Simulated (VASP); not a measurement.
A 63-atom supercell of Si (diamond) holds Ge on the Si site with a neighbouring Si vacancy in charge state +1. Its atoms are relaxed twice with PBE, for total moments of 1 and 3 μB. The energies compared are single HSE06 calculations at those fixed positions, with the moment held. Calculation: HSE06 screened hybrid, VASP's PBE PAW potentials (set 64) (plane waves; VASP). Settings: PREC = Normal, LREAL = Auto, ISYM = 0, NELECT = 251.0, EDIFF = 1E-5, 400 eV cut-off, 1×1×1 Γ-centred mesh, Gaussian smearing of 0.050 eV, potentials Si Ge.

The cell is charged, with a uniform compensating background. The supercell is sampled at Γ alone, which is coarse: total energies, pressure and levels can be off, energies of defects by several tenths of an eV.

### Question
Which spin state lies lower, and by how much?

### Answer
The state with 1 μB lies lower, by 0.82 eV.

The cell is a supercell with a defect, built from Si (diamond). The cell's shape comes from a PBE relaxation.
